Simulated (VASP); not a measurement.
These are rev-vdW-DF2, VASP's PBE PAW potentials (set 64) (plane waves; VASP) values and carry that method's errors.

The input files of a VASP run:

KPOINTS:
```
Regular mesh
0
Gamma
 10 10 10
0 0 0
```

### INCAR
```
SYSTEM = HgSe
PREC = Accurate
ENCUT = 520
EDIFF = 1E-7
NELM = 100
ALGO = Normal
LREAL = .FALSE.
LASPH = .TRUE.
ISMEAR = 1
SIGMA = 0.1
GGA = MK
PARAM1 = 0.1234568
PARAM2 = 0.7114
ZAB_VDW = -1.8867
LUSE_VDW = .TRUE.
AGGAC = 0.0
LMAXMIX = 6
LWAVE = .FALSE.
LCHARG = .FALSE.
ISIF = 2
```

POSCAR:
```
HgSe
1
    0.0000000000     3.0459821387     3.0459821387
    3.0459821387     0.0000000000     3.0459821387
    3.0459821387     3.0459821387     0.0000000000
Hg Se
1 1
Direct
  0.0000000000   0.0000000000   0.0000000000
  0.2500000000   0.2500000000   0.2500000000
```

POTCAR, in this order: Hg Se (PBE.64 set). Program: vasp_std.

Unless said otherwise, spin-orbit coupling is left out, though it shifts the bands of the heavy elements here.

### Question
Predict the energy per atom (σ→0), pressure, band gap (on the k-mesh).

### Answer

```json
{
 "energy per atom (σ→0)": "-0.092 eV/atom",
 "band gap (on the k-mesh)": "none (metal, semimetal or under 0.01 eV)",
 "pressure": "3.35 GPa"
}
```

**OSZICAR**
```
...
DAV:   7    -0.185243603031E+00    0.10394E-01   -0.13351E-01  1282   0.307E+00    0.275E+00
DAV:   8    -0.183854029113E+00    0.13896E-02   -0.16734E-02  1282   0.191E+00    0.215E-01
DAV:   9    -0.183612530054E+00    0.24150E-03   -0.22464E-03  1397   0.767E-01    0.869E-02
DAV:  10    -0.183596104760E+00    0.16425E-04   -0.18893E-04  1337   0.210E-01    0.299E-02
DAV:  11    -0.183604171111E+00   -0.80664E-05   -0.37626E-05  1297   0.757E-02    0.121E-02
DAV:  12    -0.183602354724E+00    0.18164E-05   -0.10390E-05  1322   0.509E-02    0.405E-03
DAV:  13    -0.183602329709E+00    0.25015E-07   -0.96004E-07  1272   0.729E-03
   1 F= -.18360233E+00 E0= -.18367255E+00  d E =0.210651E-03
```

The compound is HgSe in the zinc blende structure. This cell is one point of a volume scan, at 0.94 of the reference volume.
